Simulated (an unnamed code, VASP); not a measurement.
# Cross-check of HfO2 between VASP and the unnamed code, part 3 of 3

Wanted: the spread between two codes on one cell, functional and k mesh. The cell is taken from a series of runs on this material, whose earlier steps may have relaxed, scaled, displaced or heated it; both programs get it as it stands.

VASP 6.6.1 and the unnamed code.

So far: Set-up; the unnamed code: zone-centre phonons, PBE, pair 1; VASP: zone-centre phonons, PBE, pair 1; Comparison.

## (5) the unnamed code: zone-centre phonons, PBE, pair 2

Level of this step: the unnamed code beside VASP: Kohn-Sham DFT, plane waves, PBE (unnamed code).

Second derivatives magnify differences that forces hide, and they need a tight electronic threshold.

The cell is taken from a series of runs on this material, whose earlier steps may have relaxed, scaled, displaced or heated it; both programs get it as it stands.

Contents of input.yaml:

```yaml
crystal:
  lattice:
    - [3.0557821868, 0.0, 0.0]
    - [-1.5278910934, 2.7003928594, 0.0]
    - [0.0, 0.0, 28.7]
  atoms:
    - { symbol: Hf, position: [0.333894819, 0.6677896381, 0.3484320557] }
    - { symbol: O, position: [0.6663859238, 0.3327718476, 0.3892073656] }
    - { symbol: O, position: [0.6663859238, 0.3327718476, 0.3076567459] }
  periodic: [true, true, false]
kpoints:
  mp_grid: { grid: [12, 12, 1] }
hamiltonian:
  xc: pbe
  pseudopotentials: { kind: paw, paw: { folder: soft_1 } }
scf:
  occupations: { method: fixed }
output:
  eigenvalues: true
phonons:
  method: dfpt
```

Started as:

```console
dft run input.yaml --threads 4 --pin off --max-ram 16384MiB --backend cpu --events-out ev --progress --plain --runs-dir out
```

Numbers of over 12 decimals in the logs are rounded to 6 here.

Output:

```text
[...]
Crystal: 3 atoms, lattice volume = 236.827 Å³
Basis set: ecut = 420 eV, 4591 PW (Γ), exchange–correlation on 48×48×384 points (8 copies of the dense FFT grid, shifted against one another)
Bands: 23, of which v1, the nominal top of the filled ones, is band 19 counted from 1 (18 counted from 0)
Symmetry: 4 space group operations
[...]
k-point 2: bands = [... 15 lower, -10.8110, -10.3097, -10.1876, -8.3154, -4.8398, -2.2373, -1.8930, -1.7330]
  k-point 42: bands = [... 15 lower, -11.2170, -10.1677, -10.0030, -8.3627, -6.1470, -2.1889, -1.0237, -0.0086]
[...]
ASR residual: 1.096e-4 → 0.000e0 eV/Å²; symmetrization residual: 3.239e-6 eV/Å²
[...]
ASR residual per site (eV/Å²): 1.30e-5 1.02e-4 1.10e-4
  Γ frequencies (cm⁻¹): -149.09 -148.84 0.00 0.00 0.00 374.89 377.23 552.73 684.05
[...]
[key lines of the parts left out:]
SCF converged after 12 iterations
Free energy (F): -16860.189565 eV
Fermi energy:    -8.247122 eV
```

The job ended after 60 s (4 threads of Arm Neoverse V2, shared host; peak memory 1.1 GiB).

## (6) VASP: zone-centre phonons, PBE, pair 2

The same cell, functional and mesh now go to VASP, with its own data sets.

Contents of INCAR:

```
SYSTEM = HfO2
PREC = Accurate
ENCUT = 600
EDIFF = 1E-08
NELM = 120
ISMEAR = 0
SIGMA = 0.01
LREAL = .FALSE.
ALGO = Normal
GGA = PE
NBANDS = 17
LASPH = .TRUE.
LORBIT = 11
LWAVE = .FALSE.
LCHARG = .FALSE.
ISIF = 2
IBRION = 8
GGA_COMPAT = .FALSE.
EFERMI = MIDGAP
NELMDL = -8
KPAR = 2
```

Contents of POSCAR:

```
HfO2
1.0
    3.0557821868      0.0000000000      0.0000000000
   -1.5278910934      2.7003928594      0.0000000000
    0.0000000000      0.0000000000     28.7000000000
Hf O
1 2
Direct
    0.3338948190      0.6677896381      0.3484320557
    0.6663859238      0.3327718476      0.3892073656
    0.6663859238      0.3327718476      0.3076567459
```

Contents of KPOINTS:

```
Automatic mesh
0
Gamma
12 12 1
0 0 0
```

The projector-augmented-wave data sets are Hf_pv and O (PBE family, release 64).

Started as:

```console
mpirun -np 2 vasp_std
```

Output:

```text
[... set-up lines as in an earlier step ...]
 entering main loop
       N       E                     dE             d eps       ncg     rms          rms(c)
DAV:   1     0.148699023837E+03    0.14870E+03   -0.10864E+04  1814   0.107E+03
DAV:   2    -0.135455694776E+02   -0.16224E+03   -0.15644E+03  2018   0.227E+02
DAV:   3    -0.332490098485E+02   -0.19703E+02   -0.19641E+02  1803   0.823E+01
DAV:   4    -0.335837242522E+02   -0.33471E+00   -0.33359E+00  2242   0.117E+01
[...]
DAV:  27    -0.281348215256E+02   -0.67640E-07   -0.93389E-11  1254   0.700E-05    0.204E-05
DAV:  28    -0.281348215409E+02   -0.15310E-07    0.10919E-10  1224   0.346E-05    0.741E-06
DAV:  29    -0.281348215494E+02   -0.84997E-08    0.13903E-10  1227   0.290E-05
   1 F= -.28134822E+02 E0= -.28134822E+02  d E =0.000000E+00
 Linear response reoptimize wavefunctions to high precision
DAV:   1    -0.281348215557E+02   -0.63210E-08    0.16020E-10  1412   0.250E-05
DAV:   2    -0.281348215557E+02    0.43656E-10    0.16903E-10  1097   0.369E-06
 Linear response DOF=           6
 Linear response progress:
[...]
RMM:  14    -0.360484705557E+00   -0.28608E-07    0.21324E-08  2733   0.610E-05    0.653E-06
RMM:  15    -0.360484675144E+00    0.30413E-07   -0.70985E-09  2785   0.563E-05    0.503E-06
RMM:  16    -0.360484684070E+00   -0.89258E-08   -0.79010E-09  2835   0.635E-05    0.653E-06
 first order change of Fermi-energy   0.49342E-01
 force on displaced ion       2 direction 2 :  -0.000  -2.701   0.339
 Linear response progress:
  Degree of freedom:   6/  6
       N       E                     dE             d eps       ncg     rms          rms(c)
RMM:   1    -0.408841907022E+00   -0.40884E+00    0.27407E-01  3228   0.375E+00
RMM:   2    -0.400775656793E+00    0.80663E-02   -0.83799E-03  2180   0.616E-01    0.684E-01
RMM:   3    -0.401288945187E+00   -0.51329E-03   -0.14536E-03  2329   0.222E-01    0.486E-01
RMM:   4    -0.403030136276E+00   -0.17412E-02   -0.25055E-03  2483   0.280E-01    0.132E-01
[...]
RMM:  24    -0.402091283914E+00    0.20080E-08   -0.19495E-07  2573   0.478E-05    0.298E-07
RMM:  25    -0.402091283299E+00    0.61498E-09   -0.16450E-07  2552   0.477E-05    0.145E-07
RMM:  26    -0.402091283258E+00    0.40531E-10   -0.18449E-07  2373   0.472E-05    0.830E-08
 first order change of Fermi-energy  -0.23968E+01
 force on displaced ion       2 direction 3 :   0.000   0.376 -21.125
 Linear response finished
```

Hardware: 2 MPI ranks of Intel Xeon 6975P-C (Granite Rapids), shared host.

Parts of OUTCAR (step 6):

```text
  Total        1.2558139      0.2598418     -0.4600019      0.0000000      0.0000000      0.0000000
  in kB        8.4958067      1.7578768     -3.1119955      0.0000000      0.0000000      0.0000000
  external PRESSURE =       2.3805627 kB  Pullay stress =       0.0000000 kB

 POSITION                                       TOTAL-FORCE (eV/Angst)
 -----------------------------------------------------------------------------------
     -0.00000      1.80329     10.00000         0.000000     -0.006058      0.000000
      1.52789      0.89861     11.17025        -0.000000      0.003029     -0.160729
      1.52789      0.89861      8.82975        -0.000000      0.003029      0.160729
 -----------------------------------------------------------------------------------
    total drift:                                0.000008     -0.000095     -0.000127

[... 2 further parts left out ...]
```

## (7) Side by side

What differs besides the data sets and the points named for the pairs above, as far as they apply: the data sets hold 38 valence electrons in the unnamed code (on its PAW soft_1 files) and 22 in VASP. Total energies have different zeros and are not compared.

The two programs side by side:

```csv
quantity,unnamed code,VASP,difference
"optical mode 1 (imaginary, printed as negative) (cm⁻¹)",-149.1,-156.8,+7.7
"optical mode 2 (imaginary, printed as negative) (cm⁻¹)",-148.8,-156.7,+7.9
optical mode 3 (cm⁻¹),374.9,370.0,+1.32 %
optical mode 4 (cm⁻¹),377.2,372.5,+1.26 %
optical mode 5 (cm⁻¹),552.7,545.8,+1.27 %
optical mode 6 (cm⁻¹),684.0,682.4,+0.24 %
```

Modes are paired by rising frequency, not by their patterns, so a pair may set unlike modes beside each other; they are those without the splitting of longitudinal modes. Where the cell holds vacuum, a pressure given here is an average over it and none of the material.

## (8) What came out

```
r.m.s. difference of the optical zone-centre modes, each program's sorted by frequency (zone-centre phonons, PBE, pair 1) : 5.9 cm⁻¹
difference in optical mode 3 to 4 (zone-centre phonons, PBE, pair 1)                                                      : +1.3 %
r.m.s. difference of the optical zone-centre modes, each program's sorted by frequency (zone-centre phonons, PBE, pair 2) : 6.0 cm⁻¹
difference in optical mode 3 (zone-centre phonons, PBE, pair 2)                                                           : +1.3 %
```

In words: The r.m.s. difference of the optical zone-centre modes, each program's sorted by frequency is 5.9 cm⁻¹ (zone-centre phonons, PBE, pair 1). The data sets hold unlike numbers of valence electrons (38 in the unnamed code and 22 in VASP), so part of the differences may come from the potentials. Among the rows given in per cent, the largest difference of the zone-centre phonons, PBE, pair 1 pair is in optical mode 3 to 4, +1.3 %. Among the rows given in per cent, the largest difference of the zone-centre phonons, PBE, pair 2 pair is in optical mode 3, +1.3 %. Such differences can come from data sets, numerical settings and the points named under the comparisons, not from the functional's error against experiment.

[Lines on the potential files, build, host, timing and source positions are cut from VASP's logs without a mark.]

[Logs are printed without paths, hosts, clocks, repeated set-up lines and the standing remarks that a program may print on its own settings, such as how far it seeks lower states.]

[Hosts, paths, dates, database ids (printed as entryN), source tags and the programs' standing remarks are cut or masked in the printed files.]

[VASP runs that did not converge can be left out without a line of their own.]
